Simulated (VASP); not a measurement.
# LaP (Immm) in VASP: notebook

Aim: see how the results for LaP move with the level of theory and the settings. Levels: HSE06, r2SCAN. Tasks: single point.

All numbers are computed with VASP 6.6.1; they aren't measurements. Logs are shortened: lines on timing, memory, paths and dates and some standing lists are left out, and cuts for length are marked.

### Step 1. The cell of the first run

The structure is orthorhombic, space group Immm (No. 71). Conventional cell: a = 4.257 Å, b = 4.334 Å, c = 6.075 Å, α = 90.00°, β = 90.00°, γ = 90.00°. Within 4.0 Å of La (site symmetry mmm) lie 6 P at 3.04 Å. P (site symmetry mmm) has 6 La at 3.04 Å within 4.0 Å.

### Step 2. Single point, HSE06 (shear xy strain -1.8%)

The input, POSCAR:

```
LaP
1.0
   -0.0274888691      3.0374441023      3.0374441023
    3.0374441023     -0.0274888691      3.0374441023
    3.0099552332      3.0099552332      0.0000000000
La P
1 1
Direct
    0.0000000000      0.0000000000      0.0000000000
    0.5000000000      0.5000000000      0.5000000000
```

The input, INCAR.step1:

```
SYSTEM = LaP
PREC = Accurate ; ENCUT = 520
EDIFF = 1E-5 ; ISMEAR = -1
SIGMA = 0.02 ; LREAL = .False.
LASPH = .True. ; NELM = 100
ALGO = Normal ; ISIF = 2
LWAVE = .True. ; LCHARG = .False.
NBANDS = 15 ; GGA = PE
```

The input, INCAR.step2:

```
SYSTEM = LaP
PREC = Accurate ; ENCUT = 520
EDIFF = 1E-6 ; ISMEAR = -1
SIGMA = 0.02 ; LREAL = .False.
LASPH = .True. ; NELM = 100
ALGO = Normal ; ISIF = 2
LWAVE = .False. ; LCHARG = .False.
GGA = PE ; LHFCALC = .True.
HFSCREEN = 0.2079 ; PRECFOCK = Normal
NBANDS = 15 ; ISTART = 1
```

The input, KPOINTS:

```
regular mesh
0
Gamma
  6 6 6
  0 0 0
```

Potentials or basis: VASP PAW PBE potentials, release 64 (La, P).

Launch:

```bash
$ cat potpaw_PBE.64/La/POTCAR potpaw_PBE.64/P/POTCAR > POTCAR
$ cp INCAR.step1 INCAR
$ mpirun -np 1 vasp_std > vasp.out
$ cp INCAR.step2 INCAR
$ mpirun -np 1 vasp_std > vasp.out
```

OUTCAR:

```text
SYSTEM = LaP
   PREC = Accurate
   ENCUT = 520
   EDIFF = 1E-6
   ISMEAR = -1
   LREAL = .False.
   LASPH = .True.
   NELM = 100
   ISIF = 2
   GGA = PE
   LHFCALC = .True.
   HFSCREEN = 0.2079
   PRECFOCK = Normal
   ISTART = 1

 ion  position               nearest neighbor table
   1  0.000  0.000  0.000-   2 3.04   2 3.04   2 3.04   2 3.04   2 3.04   2 3.04
   2  0.500  0.500  0.500-   1 3.04   1 3.04   1 3.04   1 3.04   1 3.04   1 3.04

  LATTYP: Found a body centered orthorhombic cell.
 ALAT       =     4.2567195129
 B/A-ratio  =     1.0182653010
 C/A-ratio  =     1.4271290805

  Lattice vectors:

 A1 = (   0.0274888691,  -3.0374441023,  -3.0374441023)
 A2 = (  -0.0274888691,   3.0374441023,  -3.0374441023)
 A3 = (   3.0374441023,  -0.0274888691,   3.0374441023)

Analysis of symmetry for initial positions (statically):
=====================================================================
 Subroutine PRICEL returns:
 Original cell was already a primitive cell.

 Routine SETGRP: Setting up the symmetry group for a
 body centered orthorhombic supercell.

 Subroutine GETGRP returns: Found  8 space group operations
 (whereof  8 operations were pure point group operations)
 out of a pool of  8 trial point group operations.

The static configuration has the point symmetry D_2h.

Analysis of symmetry for dynamics (positions and initial velocities):
=====================================================================
 Subroutine PRICEL returns:
 Original cell was already a primitive cell.

 Routine SETGRP: Setting up the symmetry group for a
 body centered orthorhombic supercell.

 Subroutine GETGRP returns: Found  8 space group operations
 (whereof  8 operations were pure point group operations)
 out of a pool of  8 trial point group operations.

The dynamic configuration has the point symmetry D_2h.

 Subroutine INISYM returns: Found  8 space group operations
 (whereof  8 operations are pure point group operations),
 and found     1 'primitive' translations

----------------------------------------------------------------------------------------

                                     Primitive cell

  volume of cell :      56.0427

  direct lattice vectors                    reciprocal lattice vectors
    -0.027488869  3.037444102  3.037444102    -0.163135705  0.163135705  0.164612083
     3.037444102 -0.027488869  3.037444102     0.163135705 -0.163135705  0.164612083
[... 97 lines left out ...]
   NUPDOWN=      -1.0000    fix difference up-down
   EMIN   =  10.00;   EMAX   =-10.00  energy-range for DOS
   EFERMI =   0.00;   METHOD = LEGACY
   ISMEAR =    -1;   SIGMA  =   0.02  broadening in eV -4-tet -1-fermi 0-gaus
   EFERMI_NEDOS =   21; number of points for ismear=-14 and -15
   IALGO  =     38    algorithm
   IMIX   =      1    mixing-type and parameters
     AMIX     =   0.40;   BMIX     =  1.00
     AMIX_MAG =   1.60;   BMIX_MAG =  1.00
  volume/ion in A,a.u.               =      28.02       189.10
  Fermi-wavevector in a.u.,A,eV,Ry     =   1.077974  2.037076 15.810358  1.162028
  Thomas-Fermi vector in A             =   2.213900
   LORBIT       =      0    0 simple, 1 ext, 2 COOP (PROOUT), +10 PAW based schemes
   GGA     = PE    functional components
   LHFCALC =     T    Hartree Fock is set to
   PRECFOCK=normal    Normal, Fast or Accurate (Low or Medium for compatibility)
   ENCUT4O =  -1.0   cutoff for four orbital integrals eV
   NKREDX  =     1    reduce k-point grid by
   NKREDY  =     1    reduce k-point grid by
   NKREDZ  =     1    reduce k-point grid by
   AEXX    =    0.2500 exact exchange contribution
   HFSCREEN=    0.2079 screening length (either q_TF or 0.3 A-1)
   HFSCREENC=   0.2079 screening length for correlation (either q_TF or 0.3 A-1)
   ENCUTFOCK=  -1.0 apply spherical cutoff to Coloumb kernel
   IVDW    =     0    specifies the selected vdW correction
   LEPSILON=     F    determine dielectric tensor
   LRPA    =     F    only Hartree local field effects (RPA)
 non-spin polarized calculation
  energy-cutoff  :      520.00
  volume of cell :       56.04
 maximum number of plane-waves:      1528
  NGX = 24; NGY = 24; NGZ = 24

 number of electron      15.9999999 magnetization

 Free energy of the ion-electron system (eV)
  ---------------------------------------------------
  ext. energy  EPLUGINS =         0.00000000
  ---------------------------------------------------
  free energy    TOTEN  =       -15.00454363 eV

  energy without entropy =      -15.00438750  energy(sigma->0) =      -15.00446557

 E-fermi :   6.2639     XC(G=0):  -7.9880

 val. band max:        6.2183897070   @ k =   0.0000   0.0000   0.0000
 cond. band min:       6.3296697378   @ k =   0.5000   0.5000   0.0000
 fundamental gap:      0.1112800308
 Fermi energy:         6.2638694543

 k-point     1 :       0.0000    0.0000    0.0000
  band No.  band energies     occupation
      1     -28.4378      2.00000
      2     -10.8198      2.00000
      3     -10.8152      2.00000
      4     -10.8102      2.00000
      5      -4.2929      2.00000
      6       6.1359      1.99667
      7       6.1743      1.97754
      8       6.2184      1.81340
      9       8.2662      0.00000
     10       8.3449      0.00000
     11       8.4385      0.00000
     12       9.1338      0.00000
     13       9.1341      0.00000
     14      10.6534      0.00000
[... 401 lines left out ...]
      2     -11.2949      2.00000
      3     -11.0568      2.00000
      4     -10.9835      2.00000
      5      -3.5663      2.00000
      6       4.2709      2.00000
      7       4.8922      2.00000
      8       5.2011      2.00000
      9       7.3907      0.00000
     10      10.8509      0.00000
     11      10.9893      0.00000
     12      11.1365      0.00000
     13      11.2155      0.00000
     14      11.3032      0.00000
     15      11.4551      0.00000

 [... further k-points ...]
[... 5 lines left out ...]
  --------------------------------------------------------------------------------------
  -------------------------------------------------------------------------------------
  Total       -0.3872927     -0.3872927     -0.3910092      0.2501813      0.0000000      0.0000000
  in kB      -11.0721136    -11.0721136    -11.1783633      7.1523067      0.0000000      0.0000000
  external PRESSURE =     -11.1075302 kB  Pullay stress =       0.0000000 kB

 VOLUME and BASIS-vectors are now :
 -----------------------------------------------------------------------------
  energy-cutoff  :      520.00
  volume of cell :       56.04
      direct lattice vectors                 reciprocal lattice vectors
    -0.027488869  3.037444102  3.037444102    -0.163135705  0.163135705  0.164612083
     3.037444102 -0.027488869  3.037444102     0.163135705 -0.163135705  0.164612083
     3.009955233  3.009955233  0.000000000     0.166115427  0.166115427 -0.164612083

 POSITION                                       TOTAL-FORCE (eV/Angst)
 -----------------------------------------------------------------------------------
      0.00000      0.00000      0.00000         0.000000      0.000000      0.000000
      3.00996      3.00996      3.03744        -0.000000     -0.000000      0.000000
 -----------------------------------------------------------------------------------
    total drift:                               -0.000003     -0.000003      0.000003

  FREE ENERGIE OF THE ION-ELECTRON SYSTEM (eV)
  ---------------------------------------------------
  free  energy   TOTEN  =       -15.0045436320 eV

  energy  without entropy=      -15.0043875028  energy(sigma->0) =      -15.00446557
```

OUTCAR.step1:

```text
SYSTEM = LaP
   PREC = Accurate
   ENCUT = 520
   EDIFF = 1E-5
   ISMEAR = -1
   LREAL = .False.
[... 655 lines left out ...]
      0.00000      0.00000      0.00000         0.000000      0.000000      0.000000
      3.00996      3.00996      3.03744         0.000000      0.000000      0.000000
 -----------------------------------------------------------------------------------
    total drift:                                0.000000     -0.000000     -0.000000

  FREE ENERGIE OF THE ION-ELECTRON SYSTEM (eV)
  ---------------------------------------------------
  free  energy   TOTEN  =       -13.4400813774 eV

  energy  without entropy=      -13.4398093602  energy(sigma->0) =      -13.43994537
```

OSZICAR.step1:

```text
N       E                     dE             d eps       ncg     rms          rms(c)
DAV:   1     0.129448740953E+03    0.12945E+03   -0.57376E+03  1388   0.138E+03
DAV:   2    -0.371117879183E+00   -0.12982E+03   -0.11839E+03  1760   0.198E+02
DAV:   3    -0.131421601064E+02   -0.12771E+02   -0.12335E+02  1989   0.100E+02
DAV:   4    -0.137580690736E+02   -0.61591E+00   -0.61379E+00  2576   0.168E+01
DAV:   5    -0.137728977199E+02   -0.14829E-01   -0.14826E-01  1813   0.258E+00    0.412E+00
DAV:   6    -0.134243280747E+02    0.34857E+00   -0.14890E+00  2343   0.534E+00    0.286E+00
DAV:   7    -0.134291066016E+02   -0.47785E-02   -0.91713E-02  2194   0.202E+00    0.140E+00
DAV:   8    -0.134397399645E+02   -0.10633E-01   -0.32605E-02  2120   0.179E+00    0.275E-01
DAV:   9    -0.134401123231E+02   -0.37236E-03   -0.39394E-03  2533   0.772E-01    0.208E-01
DAV:  10    -0.134400914837E+02    0.20839E-04   -0.16103E-04  2338   0.110E-01    0.689E-02
DAV:  11    -0.134400846231E+02    0.68606E-05   -0.14350E-04  2510   0.877E-02    0.219E-02
DAV:  12    -0.134400813774E+02    0.32457E-05   -0.10422E-05  1534   0.215E-02
   1 F= -.13440081E+02 E0= -.13439945E+02  d E =-.272017E-03
```

It took 1.6 h on 1 thread of Intel Xeon Platinum 8375C at 2.90GHz (Ice Lake), shared host; peak memory 0.35 GiB.

What came out:

```yaml
Free_energy: -15.0045 eV
Pressure: -1.1 GPa
Band_gap_on_the_k_mesh: 0.11 eV, indirect (least direct gap 0.49 eV)
```

Stress tensor (GPa, compression positive):
```
-1.11  0.72  0.00
 0.72 -1.11  0.00
 0.00  0.00 -1.12
```

Levels at points of the mesh, in eV from the valence-band top:
| k point | band 6 | band 7 | band 8 | band 9 | band 10 | band 11 |
| --- | --- | --- | --- | --- | --- | --- |
| (0.00, 0.00, 0.00) | -0.08 | -0.04 | 0.00 | 2.05 | 2.13 | 2.22 |
| (0.50, 0.00, 0.00) | -3.67 | -2.12 | -2.03 | 3.74 | 4.63 | 4.66 |
| (0.50, 0.50, 0.00) | -1.51 | -0.48 | -0.38 | 0.11 | 4.18 | 4.94 |
| (0.00, 0.00, 0.50) | -3.66 | -2.20 | -2.11 | 3.75 | 4.62 | 4.65 |
| (0.50, 0.00, 0.50) | -1.51 | -0.43 | -0.43 | 0.11 | 4.20 | 4.94 |

Caveat: the cell differs from its parent crystal (shear xy strain -1.8%); the PAW data sets were made with another functional, which shifts forces and pressure a little; spin-orbit coupling is left out, which moves the levels of the heavy elements. A k mesh can miss the band edges.

### Step 3. Single point, r2SCAN (shear xy strain -1.8%)

POSCAR is that of step 2.

The input, INCAR.step1:

```
SYSTEM = LaP
PREC = Accurate
ENCUT = 520
ISMEAR = -1
SIGMA = 0.02
LREAL = .False.
LASPH = .True.
NELM = 100
NBANDS = 15
GGA = PE
ALGO = Normal
EDIFF = 1E-4
LWAVE = .True.
LCHARG = .False.
```

The input, INCAR.step2:

```
SYSTEM = LaP
PREC = Accurate
ENCUT = 520
EDIFF = 1E-6
ISMEAR = -1
SIGMA = 0.02
LREAL = .False.
LASPH = .True.
NELM = 100
ALGO = Normal
ISIF = 2
LWAVE = .False.
LCHARG = .False.
METAGGA = R2SCAN
LMIXTAU = .True.
NBANDS = 15
ISTART = 1
```

The input, KPOINTS:

```
regular mesh
0
Gamma
  8 8 8
  0 0 0
```

Potentials or basis: VASP PAW PBE potentials, release 64 (La, P).

Launch:

```bash
$ cat potpaw_PBE.64/La/POTCAR potpaw_PBE.64/P/POTCAR > POTCAR
$ cp INCAR.step1 INCAR
$ mpirun -np 1 vasp_std > vasp.out
$ cp INCAR.step2 INCAR
$ mpirun -np 1 vasp_std > vasp.out
```

OUTCAR:

```text
SYSTEM = LaP
   PREC = Accurate
   ENCUT = 520
   EDIFF = 1E-6
   ISMEAR = -1
   LREAL = .False.
   LASPH = .True.
   NELM = 100
   ISIF = 2
   METAGGA = R2SCAN
   ISTART = 1

 ion  position               nearest neighbor table
   1  0.000  0.000  0.000-   2 3.04   2 3.04   2 3.04   2 3.04   2 3.04   2 3.04
   2  0.500  0.500  0.500-   1 3.04   1 3.04   1 3.04   1 3.04   1 3.04   1 3.04

  LATTYP: Found a body centered orthorhombic cell.
 ALAT       =     4.2567195129
 B/A-ratio  =     1.0182653010
 C/A-ratio  =     1.4271290805

  Lattice vectors:

 A1 = (   0.0274888691,  -3.0374441023,  -3.0374441023)
 A2 = (  -0.0274888691,   3.0374441023,  -3.0374441023)
 A3 = (   3.0374441023,  -0.0274888691,   3.0374441023)

Analysis of symmetry for initial positions (statically):
=====================================================================
 Subroutine PRICEL returns:
 Original cell was already a primitive cell.

 Routine SETGRP: Setting up the symmetry group for a
 body centered orthorhombic supercell.

 Subroutine GETGRP returns: Found  8 space group operations
 (whereof  8 operations were pure point group operations)
[... 168 lines left out ...]
 Fermi energy:         6.3528856024

 k-point     1 :       0.0000    0.0000    0.0000
  band No.  band energies     occupation
      1     -26.7478      2.00000
      2      -9.8408      2.00000
      3      -9.8370      2.00000
      4      -9.8329      2.00000
      5      -3.3156      2.00000
      6       6.2535      1.98621
      7       6.2885      1.92297
      8       6.3275      1.56168
      9       8.1835      0.00000
     10       8.2573      0.00000
     11       8.3449      0.00000
     12       9.0512      0.00000
     13       9.0515      0.00000
     14       9.2615      0.00000
[... 401 lines left out ...]
      2     -10.1023      2.00000
      3      -9.8877      2.00000
      4      -9.8772      2.00000
      5      -2.7526      2.00000
      6       4.4204      2.00000
      7       5.5405      2.00000
      8       5.6816      2.00000
      9       7.8268      0.00000
     10       9.1139      0.00000
     11       9.1750      0.00000
     12       9.4217      0.00000
     13       9.5665      0.00000
     14       9.6077      0.00000
     15       9.8412      0.00000

 [... further k-points ...]
[... 5 lines left out ...]
  --------------------------------------------------------------------------------------
  -------------------------------------------------------------------------------------
  Total       -0.0864540     -0.0864540     -0.0893605      0.2364248      0.0000000      0.0000000
  in kB       -2.4715904     -2.4715904     -2.5546832      6.7590288      0.0000000      0.0000000
  external PRESSURE =      -2.4992880 kB  Pullay stress =       0.0000000 kB

 VOLUME and BASIS-vectors are now :
 -----------------------------------------------------------------------------
  energy-cutoff  :      520.00
  volume of cell :       56.04
      direct lattice vectors                 reciprocal lattice vectors
    -0.027488869  3.037444102  3.037444102    -0.163135705  0.163135705  0.164612083
     3.037444102 -0.027488869  3.037444102     0.163135705 -0.163135705  0.164612083
     3.009955233  3.009955233  0.000000000     0.166115427  0.166115427 -0.164612083

 POSITION                                       TOTAL-FORCE (eV/Angst)
 -----------------------------------------------------------------------------------
      0.00000      0.00000      0.00000         0.000000      0.000000      0.000000
      3.00996      3.00996      3.03744        -0.000000     -0.000000      0.000000
 -----------------------------------------------------------------------------------
    total drift:                               -0.000000     -0.000000     -0.000000

  FREE ENERGIE OF THE ION-ELECTRON SYSTEM (eV)
  ---------------------------------------------------
  free  energy   TOTEN  =       -42.3754033590 eV

  energy  without entropy=      -42.3752762732  energy(sigma->0) =      -42.37533982
```

OSZICAR.step1:

```text
N       E                     dE             d eps       ncg     rms          rms(c)
DAV:   1     0.127717933300E+03    0.12772E+03   -0.56919E+03  2882   0.137E+03
DAV:   2     0.435446450993E+00   -0.12728E+03   -0.11504E+03  3517   0.199E+02
DAV:   3    -0.131629484894E+02   -0.13598E+02   -0.13053E+02  4268   0.987E+01
DAV:   4    -0.137576521226E+02   -0.59470E+00   -0.59194E+00  5151   0.165E+01
DAV:   5    -0.137757896647E+02   -0.18138E-01   -0.18133E-01  3899   0.258E+00    0.412E+00
DAV:   6    -0.134305492915E+02    0.34524E+00   -0.14782E+00  4884   0.531E+00    0.284E+00
DAV:   7    -0.134351377502E+02   -0.45885E-02   -0.96394E-02  4498   0.203E+00    0.140E+00
DAV:   8    -0.134456780422E+02   -0.10540E-01   -0.32466E-02  4476   0.181E+00    0.271E-01
DAV:   9    -0.134459751101E+02   -0.29707E-03   -0.41341E-03  5289   0.791E-01    0.198E-01
DAV:  10    -0.134459595402E+02    0.15570E-04   -0.14824E-04  3852   0.130E-01
   1 F= -.13445960E+02 E0= -.13445893E+02  d E =-.133707E-03
```

It took 13 min on 1 thread of Intel Xeon Platinum 8375C at 2.90GHz (Ice Lake), shared host; peak memory 0.27 GiB.

What came out:

| Item | Value |
| --- | --- |
| Free energy | -42.3754 eV |
| Pressure | -0.2 GPa |
| Band gap on the k mesh | 0.07 eV, indirect (least direct gap 0.32 eV) |

Caveat: the cell differs from its parent crystal (shear xy strain -1.8%); the PAW data sets were made with another functional, which shifts forces and pressure a little; spin-orbit coupling is left out, which moves the levels of the heavy elements.
